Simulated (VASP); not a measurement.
# VP2 (P-3m1) in VASP: notebook

One crystal, VP2, is run at these levels: PBEsol; tasks: single point, relaxation of shape and atoms at fixed volume.

All numbers are computed with VASP 6.6.1; they aren't measurements. Logs are shortened: lines on timing, memory, paths and dates and some standing lists are left out, and cuts for length are marked.

### 1 The structure

Symmetry: P-3m1, No. 164, trigonal system. The conventional cell has a = 2.957 Å, b = 2.957 Å, c = 5.169 Å, α = 90.00°, β = 90.00°, γ = 120.00°. V (site symmetry -3m) has 6 P at 2.37 Å as nearest neighbours. P (site symmetry 3m) has 3 V at 2.37 Å and 3 P at 2.54 Å as nearest neighbours.

The cell comes from a database or a generator and needn't be the stable form of this composition.

### 2 Single point, PBEsol, collinear spin, typed start

The input, INCAR:

```
SYSTEM = VP2
ALGO = Normal
EDIFF = 1E-7
ENCUT = 520
GGA = PS
ISIF = 2
ISMEAR = 0
ISPIN = 2
LASPH = .TRUE.
LCHARG = .FALSE.
LMAXMIX = 4
LORBIT = 11
LREAL = .FALSE.
LWAVE = .FALSE.
MAGMOM = 0.05 0 0
NBANDS = 22
NELM = 150
PREC = Accurate
SIGMA = 0.05
```

The input, KPOINTS:

```
k-points
0
G
  12 12 6
  0 0 0
```

The input, POSCAR:

```
VP2
1.0
    2.9574759017      0.0000000000      0.0000000000
   -1.4787379509      2.5612492619      0.0000000000
    0.0000000000      0.0000000000      5.1694660210
V P
1 2
Direct
    0.0000000000      0.0000000000      0.0000000000
    0.3333333333      0.6666666667      0.3187655515
    0.6666666667      0.3333333333      0.6812344485
```

Potentials or basis: VASP PAW PBE potentials, release 64 (V_sv, P).

Command:

```
$ cat potpaw_PBE.64/V_sv/POTCAR potpaw_PBE.64/P/POTCAR > POTCAR
$ mpirun -np 1 vasp_std > vasp.out
```

OUTCAR:

```text
SYSTEM = VP2
   EDIFF = 1E-7
   ENCUT = 520
   GGA = PS
   ISIF = 2
   ISMEAR = 0
   ISPIN = 2
   LASPH = .TRUE.
   LORBIT = 11
   LREAL = .FALSE.
   NELM = 150
   PREC = Accurate

 ion  position               nearest neighbor table
   1  0.000  0.000  0.000-   2 2.37   3 2.37   2 2.37   3 2.37   3 2.37   2 2.37
   2  0.333  0.667  0.319-   1 2.37   1 2.37   1 2.37   3 2.54   3 2.54   3 2.54
   3  0.667  0.333  0.681-   1 2.37   1 2.37   1 2.37   2 2.54   2 2.54   2 2.54

  LATTYP: Found a hexagonal cell.
 ALAT       =     2.9574759017
 C/A-ratio  =     1.7479317475

  Lattice vectors:

 A1 = (   2.9574759017,   0.0000000000,   0.0000000000)
 A2 = (  -1.4787379509,   2.5612492619,   0.0000000000)
 A3 = (   0.0000000000,   0.0000000000,   5.1694660210)

Analysis of symmetry for initial positions (statically):
=====================================================================
 Subroutine PRICEL returns:
 Original cell was already a primitive cell.

 Routine SETGRP: Setting up the symmetry group for a
 hexagonal supercell.

 Subroutine GETGRP returns: Found 12 space group operations
 (whereof 12 operations were pure point group operations)
 out of a pool of 24 trial point group operations.

The static configuration has the point symmetry D_3d.

Analysis of symmetry for dynamics (positions and initial velocities):
=====================================================================
 Subroutine PRICEL returns:
 Original cell was already a primitive cell.

 Routine SETGRP: Setting up the symmetry group for a
 hexagonal supercell.

 Subroutine GETGRP returns: Found 12 space group operations
 (whereof 12 operations were pure point group operations)
 out of a pool of 24 trial point group operations.

The dynamic configuration has the point symmetry D_3d.

Analysis of structural, dynamic, and magnetic symmetry:
=====================================================================
 Subroutine PRICEL returns:
 Original cell was already a primitive cell.

 Routine SETGRP: Setting up the symmetry group for a
 hexagonal supercell.

 Subroutine GETGRP returns: Found 12 space group operations
 (whereof 12 operations were pure point group operations)
 out of a pool of 24 trial point group operations.

The overall configuration has the point symmetry D_3d.

 Subroutine INISYM returns: Found 12 space group operations
 (whereof 12 operations are pure point group operations),
 and found     1 'primitive' translations

----------------------------------------------------------------------------------------

                                     Primitive cell

  volume of cell :      39.1578

  direct lattice vectors                    reciprocal lattice vectors
     2.957475902  0.000000000  0.000000000     0.338126170  0.195217235  0.000000000
    -1.478737951  2.561249262  0.000000000     0.000000000  0.390434471  0.000000000
     0.000000000  0.000000000  5.169466021     0.000000000  0.000000000  0.193443577

  length of vectors
     2.957475902  2.957475902  5.169466021     0.390434471  0.390434471  0.193443577

  position of ions in fractional coordinates (direct lattice)
     0.000000000  0.000000000  0.000000000
     0.333333333  0.666666667  0.318765552
     0.666666667  0.333333333  0.681234448

  ion indices of the primitive-cell ions
   primitive index   ion index
                 1           1
                 2           2
                 3           3

----------------------------------------------------------------------------------------

 KPOINTS: k-points

Automatic generation of k-mesh.
 Grid dimensions read from file:
 generate k-points for:   12   12    6

 Generating k-lattice:

  Cartesian coordinates                     Fractional coordinates (reciprocal lattice)
     0.028177181  0.016268103  0.000000000     0.083333333  0.000000000  0.000000000
     0.000000000  0.032536206  0.000000000     0.000000000  0.083333333  0.000000000
     0.000000000  0.000000000  0.032240596     0.000000000  0.000000000  0.166666667

  Length of vectors
     0.032536206  0.032536206  0.032240596

  Shift w.r.t. Gamma in fractional coordinates (k-lattice)
     0.000000000  0.000000000  0.000000000

 Subroutine IBZKPT returns following result:
 ===========================================

 Found    100 irreducible k-points:

 Following reciprocal coordinates:
            Coordinates               Weight
  0.000000  0.000000  0.000000      1.000000
  0.083333  0.000000  0.000000      6.000000
  0.166667 -0.000000  0.000000      6.000000
  0.250000  0.000000  0.000000      6.000000
  0.333333 -0.000000  0.000000      6.000000
  0.416667  0.000000  0.000000      6.000000
[... 16 lines left out ...]
  0.166667 -0.000000  0.166667      6.000000
  0.000000  0.166667  0.166667      6.000000
 [... further k-points ...]
   k-points           NKPTS =    100   k-points in BZ     NKDIM =    100   number of bands    NBANDS=     22
   number of dos      NEDOS =    301   number of ions     NIONS =      3
   total plane-waves  NPLWV =  23040
   dimension x,y,z NGX =    24 NGY =   24 NGZ =   40
   dimension x,y,z NGXF=    48 NGYF=   48 NGZF=   80
   ions per type =               1   2
   NGX,Y,Z   is equivalent  to a cutoff of  13.49, 13.49, 12.86 a.u.
   NGXF,Y,Z  is equivalent  to a cutoff of  26.98, 26.98, 25.73 a.u.
 SYSTEM =  VP2
   PREC   = accura    normal or accurate (medium, high low for compatibility)
   ISTART =      0    job   : 0-new  1-cont  2-samecut
   ICHARG =      2    charge: 1-file 2-atom 10-const
   ISPIN  =      2    spin polarized calculation?
   LNONCOLLINEAR =      F non collinear calculations
   LSORBIT =      F    spin-orbit coupling
   LASPH  =      T    aspherical Exc in radial PAW
   ENCUT  =  520.0 eV  38.22 Ry    6.18 a.u.   5.50  5.50  9.61*2*pi/ulx,y,z
   NELM   =    150;   NELMIN=  2; NELMDL= -5     # of ELM steps
   EDIFF  = 0.1E-06   stopping-criterion for ELM
   LREAL  =      F    real-space projection
   EDIFFG = 0.1E-05   stopping-criterion for IOM
   NSW    =      0    number of steps for IOM
   IBRION =     -1    ionic relax: 0-MD 1-quasi-New 2-CG
   NFREE  =      0    steps in history (QN), initial steepest desc. (CG)
   ISIF   =      2    stress and relaxation
   ISYM   =      2    0-nonsym 1-usesym 2-fastsym
   POTIM  = 0.5000    time-step for ionic-motion
   TEBEG  =    0.0;   TEEND  =   0.0 temperature during run
   PSTRESS=    0.0 pullay stress
   NELECT =      23.0000    total number of electrons
   NUPDOWN=      -1.0000    fix difference up-down
   EMIN   =  10.00;   EMAX   =-10.00  energy-range for DOS
   EFERMI =   0.00;   METHOD = LEGACY
   ISMEAR =     0;   SIGMA  =   0.05  broadening in eV -4-tet -1-fermi 0-gaus
   EFERMI_NEDOS =   21; number of points for ismear=-14 and -15
   IALGO  =     38    algorithm
   IMIX   =      4    mixing-type and parameters
     AMIX     =   0.40;   BMIX     =  1.00
     AMIX_MAG =   1.60;   BMIX_MAG =  1.00
  volume/ion in A,a.u.               =      13.05        88.08
  Fermi-wavevector in a.u.,A,eV,Ry     =   1.371022  2.590857 25.574901  1.879702
  Thomas-Fermi vector in A             =   2.496756
   LORBIT       =     11    0 simple, 1 ext, 2 COOP (PROOUT), +10 PAW based schemes
   GGA     = PS    functional components
   LHFCALC =     F    Hartree Fock is set to
   AEXX    =    0.0000 exact exchange contribution
   IVDW    =     0    specifies the selected vdW correction
   LEPSILON=     F    determine dielectric tensor
   LRPA    =     F    only Hartree local field effects (RPA)
 spin polarized calculation
 Gauss-broadening in eV      SIGMA  =   0.05
  energy-cutoff  :      520.00
  volume of cell :       39.16
 maximum number of plane-waves:      1081
 NGX is ok and might be reduce to    24
   NGX = 11   NGY = 11   NGZ = 19

 number of electron      23.0000001 magnetization       0.0000107

 number of electron      23.0000001 magnetization      -0.0000064

 Free energy of the ion-electron system (eV)
  ---------------------------------------------------
  ext. energy  EPLUGINS =         0.00000000
  ---------------------------------------------------
  free energy    TOTEN  =       -22.45048287 eV

  energy without entropy =      -22.44861220  energy(sigma->0) =      -22.44954754

 E-fermi :  10.4159     XC(G=0): -12.3498

 val. band max:       10.3907511358   @ k =   0.1667  -0.0000   0.0000
 cond. band min:      10.4197914474   @ k =   0.4167   0.0833   0.3333
 fundamental gap:      0.0290403116
 Fermi energy:        10.4158750915

 spin component 1

 k-point     1 :       0.0000    0.0000    0.0000
  band No.  band energies     occupation
      1     -53.1536      1.00000
      2     -27.1289      1.00000
      3     -27.0386      1.00000
      4     -27.0386      1.00000
      5      -4.7532      1.00000
      6       0.2152      1.00000
[... 14 lines left out ...]
     21      21.5560      0.00000
     22      23.2876      0.00000

 k-point     2 :       0.0833    0.0000    0.0000
  band No.  band energies     occupation
      1     -53.1509      1.00000
      2     -27.1251      1.00000
      3     -27.0591      1.00000
      4     -27.0433      1.00000
      5      -4.6052      1.00000
      6       0.3039      1.00000
[... 14 lines left out ...]
     21      21.6176      0.00000
     22      22.8414      0.00000

 k-point     3 :       0.1667   -0.0000    0.0000
  band No.  band energies     occupation
      1     -53.1436      1.00000
      2     -27.1155      1.00000
      3     -27.1137      1.00000
      4     -27.0561      1.00000
      5      -4.1647      1.00000
      6       0.5600      1.00000
[... 14 lines left out ...]
     21      21.7480      0.00000
     22      21.8701      0.00000
[... 476 lines left out ...]
 k-point    23 :       0.1667   -0.0000    0.1667
  band No.  band energies     occupation
      1     -53.1436      1.00000
      2     -27.1157      1.00000
      3     -27.1137      1.00000
      4     -27.0561      1.00000
      5      -4.0685      1.00000
      6       0.0902      1.00000
[... 14 lines left out ...]
     21      21.3402      0.00000
     22      21.9072      0.00000

 k-point    24 :       0.0000    0.1667    0.1667
  band No.  band energies     occupation
      1     -53.1436      1.00000
      2     -27.1156      1.00000
      3     -27.1138      1.00000
      4     -27.0561      1.00000
      5      -4.0742      1.00000
      6       0.1258      1.00000
[... 14 lines left out ...]
     21      22.1615      0.00000
     22      22.6648      0.00000

 [... further k-points ...]

 spin component 2

 k-point     1 :       0.0000    0.0000    0.0000
  band No.  band energies     occupation
      1     -53.1536      1.00000
      2     -27.1289      1.00000
      3     -27.0386      1.00000
      4     -27.0386      1.00000
      5      -4.7532      1.00000
      6       0.2152      1.00000
[... 14 lines left out ...]
     21      21.5560      0.00000
     22      23.2876      0.00000

 k-point     2 :       0.0833    0.0000    0.0000
  band No.  band energies     occupation
      1     -53.1509      1.00000
      2     -27.1251      1.00000
      3     -27.0591      1.00000
      4     -27.0433      1.00000
      5      -4.6052      1.00000
      6       0.3039      1.00000
[... 14 lines left out ...]
     21      21.6176      0.00000
     22      22.8414      0.00000

 k-point     3 :       0.1667   -0.0000    0.0000
  band No.  band energies     occupation
      1     -53.1436      1.00000
      2     -27.1155      1.00000
      3     -27.1137      1.00000
      4     -27.0561      1.00000
      5      -4.1647      1.00000
      6       0.5600      1.00000
[... 14 lines left out ...]
     21      21.7480      0.00000
     22      21.8701      0.00000
[... 476 lines left out ...]
 k-point    23 :       0.1667   -0.0000    0.1667
  band No.  band energies     occupation
      1     -53.1436      1.00000
      2     -27.1157      1.00000
      3     -27.1137      1.00000
      4     -27.0561      1.00000
      5      -4.0685      1.00000
      6       0.0902      1.00000
[... 14 lines left out ...]
     21      21.3402      0.00000
     22      21.9072      0.00000

 k-point    24 :       0.0000    0.1667    0.1667
  band No.  band energies     occupation
      1     -53.1436      1.00000
      2     -27.1156      1.00000
      3     -27.1138      1.00000
      4     -27.0561      1.00000
      5      -4.0742      1.00000
      6       0.1258      1.00000
[... 14 lines left out ...]
     21      22.1615      0.00000
     22      22.6648      0.00000

 [... further k-points ...]
[... 5 lines left out ...]
  --------------------------------------------------------------------------------------
  -------------------------------------------------------------------------------------
  Total        0.0452839      0.0452839      0.0642213     -0.0000000     -0.0000000      0.0000000
  in kB        1.8528296      1.8528296      2.6276712     -0.0000000     -0.0000000      0.0000000
  external PRESSURE =       2.1111101 kB  Pullay stress =       0.0000000 kB

 VOLUME and BASIS-vectors are now :
 -----------------------------------------------------------------------------
  energy-cutoff  :      520.00
  volume of cell :       39.16
      direct lattice vectors                 reciprocal lattice vectors
     2.957475902  0.000000000  0.000000000     0.338126170  0.195217235  0.000000000
    -1.478737951  2.561249262  0.000000000     0.000000000  0.390434471  0.000000000
     0.000000000  0.000000000  5.169466021     0.000000000  0.000000000  0.193443577

 POSITION                                       TOTAL-FORCE (eV/Angst)
 -----------------------------------------------------------------------------------
      0.00000      0.00000      0.00000        -0.000000      0.000000      0.000000
     -0.00000      1.70750      1.64785         0.000000     -0.000000      0.014010
      1.47874      0.85375      3.52162        -0.000000      0.000000     -0.014010
 -----------------------------------------------------------------------------------
    total drift:                                0.000000      0.000000     -0.000000

  FREE ENERGIE OF THE ION-ELECTRON SYSTEM (eV)
  ---------------------------------------------------
  free  energy   TOTEN  =       -22.4504828716 eV

  energy  without entropy=      -22.4486122008  energy(sigma->0) =      -22.44954754

 total charge

# of ion       s       p       d       tot
------------------------------------------
    1        2.261   6.263   3.276  11.800
    2        1.066   1.364   0.000   2.430
    3        1.066   1.364   0.000   2.430
--------------------------------------------------
tot          4.394   8.991   3.276  16.661

 magnetization (x)

# of ion       s       p       d       tot
------------------------------------------
    1       -0.000   0.000  -0.000  -0.000
    2       -0.000   0.000   0.000   0.000
    3       -0.000   0.000   0.000   0.000
--------------------------------------------------
tot         -0.000   0.000  -0.000  -0.000
```

It took 2 min on 1 thread of Intel Xeon Platinum 8259CL at 2.50GHz (Skylake/Cascade Lake), shared host; peak memory 0.27 GiB.

What came out:

```yaml
Free_energy: -22.4505 eV
Pressure: 0.2 GPa
Largest_force: 0.014 eV/Å
Band_gap_on_the_k_mesh: none (metal or under the smearing width)
Net_moment: 0.00 μB per cell
Valence_electrons_inside_the_program's_atomic_spheres: V 11.80; P 2.43
```

Forces on the atoms (eV/Å):
```
V    0.000  0.000  0.000
P    0.000  0.000  0.014
P    0.000  0.000 -0.014
```

Caveat: the PAW data sets were made with another functional, which shifts forces and pressure a little.

### 3 Single point, PBEsol, collinear spin, typed start (strain e3 = -0.01, atoms carried along)

The input, INCAR:

```
PREC     = Accurate       # precision mode
ENCUT    = 520            # plane-wave cutoff, eV
EDIFF    = 1E-6           # SCF threshold, eV
ISMEAR   = 0              # smearing method
SIGMA    = 0.05           # smearing width, eV
LREAL    = F              # projectors in reciprocal space
LASPH    = T              # aspherical terms in the spheres
NELM     = 150            # most SCF steps
ALGO     = Normal         # electronic algorithm
ISIF     = 2              # what is computed and relaxed
LWAVE    = F              # write WAVECAR
LCHARG   = F              # write CHGCAR
ISPIN    = 2              # spin polarisation
MAGMOM   = 0.05 0 0       # initial moments
LORBIT   = 11             # projections on sites
LMAXMIX  = 4              # l up to which the mixer works
GGA      = PS             # functional
NBANDS   = 22             # bands
```

The input, KPOINTS:

```
Automatic mesh
0
Gamma
  12 12 6
```

Edit POSCAR of step 2 so:

```diff
@@ -4,3 +4,3 @@
    -1.4787379509      2.5612492619      0.0000000000
-    0.0000000000      0.0000000000      5.1694660210
+    0.0000000000      0.0000000000      5.1177713608
 V P
```

Potentials or basis: VASP PAW PBE potentials, release 64 (V_sv, P).

Command:

```
$ cat potpaw_PBE.64/V_sv/POTCAR potpaw_PBE.64/P/POTCAR > POTCAR
$ mpirun -np 1 vasp_std > vasp.out
```

Wall time 1.9 min (1 thread of Intel Xeon Platinum 8259CL at 2.50GHz (Skylake/Cascade Lake), shared host); peak memory 0.26 GiB.

The run converged. Its results:

```yaml
Free_energy: -22.4441 eV
Pressure: 2.4 GPa
Largest_force: 0.143 eV/Å
Band_gap_on_the_k_mesh: none (metal or under the smearing width)
Net_moment: 0.00 μB per cell
Valence_electrons_inside_the_program's_atomic_spheres: V 11.83; P 2.44
```

Forces on the atoms (eV/Å):
```
V    0.000  0.000  0.000
P    0.000  0.000  0.143
P    0.000  0.000 -0.143
```

Stress tensor (GPa, compression positive):
```
1.18 0.00 0.00
0.00 1.18 0.00
0.00 0.00 4.84
```

Levels at points of the mesh, in eV from the Fermi level:
Spin up:
| k point | band 8 | band 9 | band 10 | band 11 | band 12 | band 13 | band 14 | band 15 |
| --- | --- | --- | --- | --- | --- | --- | --- | --- |
| (0.00, 0.00, 0.00) | -0.97 | -0.97 | -0.34 | 0.82 | 0.82 | 3.95 | 3.95 | 4.39 |
| (0.50, 0.00, 0.00) | -4.23 | -2.84 | -2.23 | -1.01 | -0.52 | 0.14 | 2.30 | 2.94 |
| (0.00, 0.00, 0.50) | -2.81 | -0.84 | -0.84 | 0.71 | 0.71 | 2.67 | 2.67 | 3.92 |
| (0.50, 0.00, 0.50) | -6.31 | -2.93 | -1.99 | -1.22 | 1.79 | 2.28 | 2.54 | 2.72 |
Spin down:
| k point | band 7 | band 8 | band 9 | band 10 | band 11 | band 12 | band 13 | band 14 | band 15 | band 16 |
| --- | --- | --- | --- | --- | --- | --- | --- | --- | --- | --- |
| (0.00, 0.00, 0.00) | -7.11 | -0.97 | -0.97 | -0.34 | 0.82 | 0.82 | 3.95 | 3.95 | 4.39 | 4.39 |
| (0.50, 0.00, 0.00) | -6.95 | -4.23 | -2.84 | -2.23 | -1.01 | -0.52 | 0.14 | 2.30 | 2.94 | 4.11 |
| (0.00, 0.00, 0.50) | -3.33 | -2.81 | -0.84 | -0.84 | 0.71 | 0.71 | 2.67 | 2.67 | 3.92 | 6.44 |
| (0.50, 0.00, 0.50) | -6.57 | -6.31 | -2.93 | -1.99 | -1.22 | 1.79 | 2.28 | 2.54 | 2.72 | 3.14 |

Caveat: the PAW data sets were made with another functional, which shifts forces and pressure a little.

(Continued in part 2 of 2.)
